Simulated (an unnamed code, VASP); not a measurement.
# Hf2TeWCSO2 (2H-WSTe under Hf2CO2 MXene, AB) in two plane-wave programs, part 2 of 2

Wanted: the spread between two codes on one cell, functional and k mesh. The cell is taken from a series of runs on this material, whose earlier steps may have relaxed, scaled, displaced or heated it; both programs get it as it stands.

VASP 6.6.1 and the unnamed code.

So far: The structure; VASP: single point, PBE with D3(BJ).

### 3. The unnamed code: single point, PBE with D3(BJ)

Level of this step: the unnamed code beside VASP: Kohn-Sham DFT, plane waves, PBE with D3(BJ) (unnamed code).

The unnamed code runs on its default PAW (the set named soft_2) files.

The same cell, functional, mesh and smearing now go to the unnamed code, which takes its cutoff from its data sets.

Contents of input.yaml:

```yaml
crystal:
  lattice:
    - [3.2814212578, 0.0, 0.0]
    - [-1.6407106289, 2.8417941698, 0.0]
    - [0.0, 0.0, 28.7778452404]
  atoms:
    - { symbol: Te, position: [0.3333333333, 0.6666666667, 0.3127405796] }
    - { symbol: W, position: [0.0, 0.0, 0.3801219153] }
    - { symbol: S, position: [0.3333333333, 0.6666666667, 0.4322489609] }
    - { symbol: O, position: [0.6666666667, 0.3333333333, 0.5276346112] }
    - { symbol: Hf, position: [0.0, 0.0, 0.5596252961] }
    - { symbol: C, position: [0.3333333333, 0.6666666667, 0.607314377] }
    - { symbol: Hf, position: [0.6666666667, 0.3333333333, 0.6550009306] }
    - { symbol: O, position: [0.0, 0.0, 0.6872594204] }
kpoints:
  mp_grid: { grid: [18, 18, 1] }
  band_path:
    path: [[0, 0, 0], [0.5, 0, 0], [0.33333333, 0.33333333, 0], [0, 0, 0]]
    npoints: 16
hamiltonian:
  xc: pbe
  dispersion: d3bj
scf:
  occupations: { method: fermi_dirac, width: 0.02585 }
  convergence: { dr2_threshold: 1.0e-10 }
efield:
  axis: 3
  dipole_correction: true
  ramp_position: 0.97
  ramp_width: 0.06
  amplitude: 0
output:
  dos: { projected: true, e_range: [-6, 5] }
  write_potential: true
  write_density: true
  volumetric_format: npy
  elf: true
```

On the command line:

```bash
dft run input.yaml --threads 2 --pin off --max-ram 3072MiB --backend cpu --events-out ev --progress --plain --runs-dir out
```

Numbers of over 12 decimals in the logs are rounded to 6 here.

What it wrote:

```text
Engine: dft, x86_64-unknown-linux-gnu
Pseudopotentials: kind: paw
Pseudopotential: Te, paw, valence charge 16, recommended cutoff 420 eV (normal), Te.paw
Pseudopotential: W, paw, valence charge 14, recommended cutoff 420 eV (normal), W.paw
Pseudopotential: S, paw, valence charge 6, recommended cutoff 420 eV (normal), S.paw
Pseudopotential: O, paw, valence charge 6, recommended cutoff 420 eV (normal), O.paw
Pseudopotential: Hf, paw, valence charge 26, recommended cutoff 420 eV (normal), Hf.paw
Pseudopotential: C, paw, valence charge 4, recommended cutoff 420 eV (normal), C.paw
Functional definition: PBE
  parameter kappa = 0.804
  parameter beta = 0.066725
  exchange = pbe_x(kappa = kappa, mu = beta*pi^2/3)
  correlation = pbe_c(beta = beta)
Crystal: 8 atoms, lattice volume = 268.357 Å³
Basis set: ecut = 420 eV, 5341 PW (Γ)
Bands: 63, of which v1, the nominal top of the filled ones, is band 52 counted from 1 (51 counted from 0)
Symmetry: 6 space group operations
Space group: P3m1 (ITA 156), of the structure as read, at distance tolerance 6.5e-5 Å
k-points: 37 of 324 (time reversal used)
Non-local potential: Te, projectors of the file, l = 0: 2, l = 1: 2, l = 2: 2, l = 3: 2
Non-local potential: W, projectors of the file, l = 0: 3, l = 1: 2, l = 2: 2, l = 3: 1
Non-local potential: S, projectors of the file, l = 0: 2, l = 1: 2, l = 2: 2
Non-local potential: O, projectors of the file, l = 0: 2, l = 1: 2, l = 2: 1
Non-local potential: Hf, projectors of the file, l = 0: 3, l = 1: 2, l = 2: 2, l = 3: 3
Non-local potential: C, projectors of the file, l = 0: 2, l = 1: 2, l = 2: 1
PAW form: soft (Blöchl's): semilocal exchange-correlation on the pseudo side does not see the compensation charge
PAW one-centre angular grid: Te, 590 points (default); XC on 64 Gauss nodes
PAW one-centre angular grid: W, 590 points (default); XC on 64 Gauss nodes
PAW one-centre angular grid: S, 110 points (default); XC on 64 Gauss nodes
PAW one-centre angular grid: O, 110 points (default); XC on 64 Gauss nodes
PAW one-centre angular grid: Hf, 590 points (default); XC on 64 Gauss nodes
PAW one-centre angular grid: C, 110 points (default); XC on 64 Gauss nodes
Initial density: superposition of atomic densities (neutral atoms: chi_scale 0, normalization atom), corrected by the library's trained network
Initial wavefunctions: pseudopotential atomic-orbital guess
Functional: x = pbe(κ = 0.804, μ = 0.219515), c = pbe(β = 0.066725)
SCF iter   1: F=—  HF=-51105.089971 eV  |F-HF|=—  |Δ(HF+E_count)|=         —  Δρ=4.14e-3  dr2=7.08e-2  ethr=1.77e-3  p=-0.068 e·Å  D=-4.56e-2 V/Å  ΔV_dip=1.31 eV  dr2_dipole=1.06e-3  V_vac-E_F(+/−)=5.08/3.77 eV  ⟨swp⟩=8.1  Hψ=9955  notcnv=0  defer=10
efield: sawtooth ramp at fractional position 0.9700 (set: `efield.ramp_position`, or a place that a band, a saddle search or an elastic batch's reference lends), width 0.0600; the density the first Hamiltonian is built on has a dipole p = -0.068 e·Å; the dipole correction subtracts the counter field D = -4.56e-2 V/Å, which shifts the + side's vacuum level by +1.31 eV against the − side's; the planar-averaged density in the ramp window peaks in size at 3.3e-5 e/Å³
preconditioner: auto → Resta (q_TF=auto, 2.330 Å⁻¹)  ε∞=3.6  [insulator: Δε(μ)=1.120 eV  Ē_g=11.859 eV  σ=0.026 eV  W_gap=1.00  n_scr=62 (ndim 8)  ℏωp=19.0 eV  f_vac=0.525  D(μ)=0.00/eV (n_scr^D=0)  ε∞_Penn≈3.6  vacuum switching on, ρ_ref=1.0e-2 e/Å³]
SCF iter   2: F=—  HF=-51105.089873 eV  |F-HF|=—  |Δ(HF+E_count)|=   9.80e-5  Δρ=2.22e-3  dr2=1.93e-2  ethr=6.81e-5  p=-0.062 e·Å  D=-4.20e-2 V/Å  ΔV_dip=1.21 eV  dr2_dipole=1.62e-3  V_vac-E_F(+/−)=4.97/3.76 eV  ⟨swp⟩=3.3  Hψ=4500  notcnv=0  defer=171
SCF iter   3: F=—  HF=-51105.090007 eV  |F-HF|=—  |Δ(HF+E_count)|=   1.34e-4  Δρ=1.26e-3  dr2=8.40e-3  ethr=1.86e-5  p=-0.072 e·Å  D=-4.85e-2 V/Å  ΔV_dip=1.40 eV  dr2_dipole=8.26e-4  V_vac-E_F(+/−)=4.95/3.55 eV  ⟨swp⟩=2.7  Hψ=2952  notcnv=0  defer=171
SCF iter   4: F=—  HF=-51105.090358 eV  |F-HF|=—  |Δ(HF+E_count)|=   3.51e-4  Δρ=5.93e-4  dr2=2.07e-3  ethr=8.08e-6  p=-0.068 e·Å  D=-4.57e-2 V/Å  ΔV_dip=1.32 eV  dr2_dipole=2.12e-4  V_vac-E_F(+/−)=4.91/3.59 eV  ⟨swp⟩=2.4  Hψ=2854  notcnv=0  defer=171
SCF iter   5: F=—  HF=-51105.090404 eV  |F-HF|=—  |Δ(HF+E_count)|=   4.67e-5  Δρ=1.93e-4  dr2=1.20e-4  ethr=1.99e-6  p=-0.070 e·Å  D=-4.72e-2 V/Å  ΔV_dip=1.36 eV  dr2_dipole=1.30e-6  V_vac-E_F(+/−)=4.89/3.53 eV  ⟨swp⟩=2.2  Hψ=3103  notcnv=0  defer=171
SCF iter   6: F=—  HF=-51105.090425 eV  |F-HF|=—  |Δ(HF+E_count)|=   2.04e-5  Δρ=8.74e-5  dr2=2.29e-5  ethr=1.15e-7  p=-0.070 e·Å  D=-4.72e-2 V/Å  ΔV_dip=1.36 eV  dr2_dipole=1.17e-6  V_vac-E_F(+/−)=4.87/3.51 eV  ⟨swp⟩=2.1  Hψ=3592  notcnv=0  defer=171
SCF iter   7: F=—  HF=-51105.090433 eV  |F-HF|=—  |Δ(HF+E_count)|=   8.71e-6  Δρ=4.16e-5  dr2=8.00e-6  ethr=2.20e-8  p=-0.070 e·Å  D=-4.73e-2 V/Å  ΔV_dip=1.36 eV  dr2_dipole=7.94e-7  V_vac-E_F(+/−)=4.87/3.51 eV  ⟨swp⟩=2.3  Hψ=4038  notcnv=0  defer=171
SCF iter   8: F=—  HF=-51105.090150 eV  |F-HF|=—  |Δ(HF+E_count)|=   2.84e-4  Δρ=1.67e-5  dr2=1.22e-6  ethr=7.69e-9  p=-0.070 e·Å  D=-4.72e-2 V/Å  ΔV_dip=1.36 eV  dr2_dipole=9.91e-8  V_vac-E_F(+/−)=4.86/3.51 eV  ⟨swp⟩=2.3  Hψ=3645  notcnv=0  defer=171
SCF iter   9: F=—  HF=-51105.090150 eV  |F-HF|=—  |Δ(HF+E_count)|=   7.64e-8  Δρ=8.27e-6  dr2=2.81e-7  ethr=1.17e-9  p=-0.070 e·Å  D=-4.72e-2 V/Å  ΔV_dip=1.36 eV  dr2_dipole=7.61e-9  V_vac-E_F(+/−)=4.86/3.50 eV  ⟨swp⟩=3.0  Hψ=4431  notcnv=0  defer=171
SCF iter  10: F=—  HF=-51105.090150 eV  |F-HF|=—  |Δ(HF+E_count)|=   1.49e-9  Δρ=3.05e-6  dr2=2.87e-8  ethr=2.70e-10  p=-0.070 e·Å  D=-4.72e-2 V/Å  ΔV_dip=1.36 eV  dr2_dipole=1.87e-9  V_vac-E_F(+/−)=4.86/3.50 eV  ⟨swp⟩=2.2  Hψ=3459  notcnv=0  defer=171
SCF iter  11: F=—  HF=-51105.090150 eV  |F-HF|=—  |Δ(HF+E_count)|=   8.75e-9  Δρ=1.44e-6  dr2=6.25e-9  ethr=2.76e-11  p=-0.070 e·Å  D=-4.72e-2 V/Å  ΔV_dip=1.36 eV  dr2_dipole=2.08e-11  V_vac-E_F(+/−)=4.86/3.50 eV  ⟨swp⟩=2.2  Hψ=4078  notcnv=0  defer=171
SCF iter  12: F=—  HF=-51105.090150 eV  |F-HF|=—  |Δ(HF+E_count)|=   3.28e-9  Δρ=7.63e-7  dr2=5.36e-9  ethr=6.01e-12  p=-0.070 e·Å  D=-4.72e-2 V/Å  ΔV_dip=1.36 eV  dr2_dipole=6.00e-10  V_vac-E_F(+/−)=4.86/3.50 eV  ⟨swp⟩=2.3  Hψ=3493  notcnv=0  defer=171
SCF iter  13: F=—  HF=-51105.090150 eV  |F-HF|=—  |Δ(HF+E_count)|=  4.29e-10  Δρ=1.93e-7  dr2=2.85e-10  ethr=5.16e-12  p=-0.070 e·Å  D=-4.72e-2 V/Å  ΔV_dip=1.36 eV  dr2_dipole=2.98e-11  V_vac-E_F(+/−)=4.86/3.50 eV  ⟨swp⟩=2.0  Hψ=2655  notcnv=0  defer=171
SCF iter  14: F=-51105.090150 eV  HF=-51105.090150 eV  |F-HF|=5.82e-11  |Δ(HF+E_count)|=  7.28e-11  Δρ=1.18e-7  dr2=5.45e-11  ethr=1.00e-12  p=-0.070 e·Å  D=-4.72e-2 V/Å  ΔV_dip=1.36 eV  dr2_dipole=3.07e-12  V_vac-E_F(+/−)=4.86/3.50 eV  ⟨swp⟩=14.3  Hψ=8700  notcnv=0
SCF 1 converged in 14 iterations: F = -51105.090150 eV  dr2 = 5.45e-11
  greatest PAW one-centre occupation: 1.000 electrons in one spin orbital (limit 2), on the W atom at site 1 (counted from 0), in its partial waves of l = 0
NSCF: frozen V_eff on 49 k-points
efield: sawtooth ramp at fractional position 0.9700 (kept from the solve that this one continues, or follows in the run), width 0.0600; the density the first Hamiltonian is built on has a dipole p = -0.070 e·Å; the dipole correction subtracts the counter field D = -4.72e-2 V/Å, which shifts the + side's vacuum level by +1.36 eV against the − side's; the planar-averaged density in the ramp window peaks in size at 3.5e-6 e/Å³
WARN: The output density's exchange-correlation potential varies sharply where the density is thin. Do not read a vacuum level from v_tot or v_xc, or from such a field of the output density. On a cell that repeats whose density bears no net charge and no dipole along the vacuum's axis use v_es (v_loc + v_h of the components); under efield.dipole_correction with no amplitude use v_es + v_field, which holds any externa [...]
SCF converged after 14 iterations
Free energy (F): -51105.090150 eV
Harris-Foulkes:  -51105.090150 eV  (|F-HF|=5.82e-11)
Internal energy: -51105.090150 eV  (E = F + TS)
E sigma→0 (E₀):  -51105.090150 eV
Fermi energy:    4.885905 eV
Dipole field:    D = -0.047229 V/Å  (p = -0.070042 e·Å, saw-weighted, corrected)
Work function:   Φ+ = 4.8631 eV   Φ− = 3.5039 eV
Levels:          The Fermi level and band energies are counted from a zero that moves with the ramp; work functions are not
--- Per-component energies (eV) ---
  E_band       = -1487.846998
  E_kinetic    = 2022.871499
  E_local      = -174931.301503  (includes V_loc(G=0)·N_el)
  E_nonlocal   = -2644.664626
  E_hartree    = 86507.949557
  E_xc         = -1285.706107
  E_vxc        = -1212.950397  (∫ρ·V_xc dr)
  E_paw        = -28095.514133  (= ΣΔE_a)
  E_vpaw       = 2259.277983  (= ΣTr[D̂ρ^β])
  E_aug_tail   = 0.004638  (compensation charges beyond the density's cutoff)
  E_efield     = 0.001654  (sawtooth field / dipole correction)
  E_vefield    = 3.017816  (∫n·V_field dr)
  E_ewald      = 67323.605968
  E_disp       = -2.337098  (pairwise vdW)
  E_smearing   = -0.000000  (= −TS)
  E_closure    = -0.000000  (closes the sum)
  Σ components = -51105.090150   (vs F -51105.090150, Δ=0.00e0)
--- Band table (eV; the first three rows and the last of 37) ---
  k-point 0: bands = [... 48 lower, 3.3991, 4.2152, 4.4011, 4.4011, 6.6320, 6.6320, 6.9769, 6.9769, ... 7 higher]
  k-point 1: bands = [... 48 lower, 3.3503, 4.0800, 4.2254, 4.2762, 6.6509, 6.7874, 6.9182, 7.0154, ... 7 higher]
  k-point 2: bands = [... 48 lower, 3.2396, 3.4798, 3.9948, 4.1004, 6.4719, 6.7766, 7.0564, 7.1022, ... 7 higher]
  k-point 36: bands = [... 48 lower, 1.9734, 2.0094, 2.0212, 3.8489, 5.7108, 6.5673, 6.9717, 7.5940, ... 7 higher]
```

Run time: 2.4 min. Hardware: 2 threads of Intel Xeon at 2.50GHz (Skylake/Cascade Lake), shared host; peak memory 1 GiB.

### 4. Differences

Known differences besides the potentials themselves: the data sets hold 104 valence electrons in the unnamed code (on its default PAW (the set named soft_2) files) and 54 in VASP; the cutoff is 420 eV in the unnamed code and 520 eV in VASP. Total energies have different zeros and are not compared.

Compared:

| quantity | unnamed code | VASP | difference |
| --- | --- | --- | --- |
| gap on the k mesh (eV) | 1.026 | 1.059 | -0.033 |

A gap on the mesh is an upper bound, since the band edges may lie between its points; neither run holds spin-orbit coupling, which can move the band edges of a compound of W. VASP's last cycles still show a density residual of 6e-03, so its state may not be settled. Where the cell holds vacuum, a pressure given here is an average over it and none of the material.

### 5. Results

```
difference in gap on the k mesh (single point, PBE with D3(BJ)) : -0.033 eV
```

What this shows: The difference in gap on the k mesh is -0.033 eV (single point, PBE with D3(BJ)), within the 0.08 eV picked in this series as the mark of a large difference. The data sets hold unlike numbers of valence electrons (104 in the unnamed code and 54 in VASP), so part of the differences may come from the potentials. Such differences can come from data sets, numerical settings and the points named under the comparisons, not from the functional's error against experiment.

[Lines on the potential files, build, host, timing and source positions are cut from VASP's logs without a mark.]

[Logs are printed without paths, hosts, clocks, repeated set-up lines and the standing remarks that a program may print on its own settings, such as how far it seeks lower states.]

[Hosts, paths, dates, database ids (printed as entryN), source tags and the programs' standing remarks are cut or masked in the printed files.]

[VASP runs that did not converge can be left out without a line of their own.]
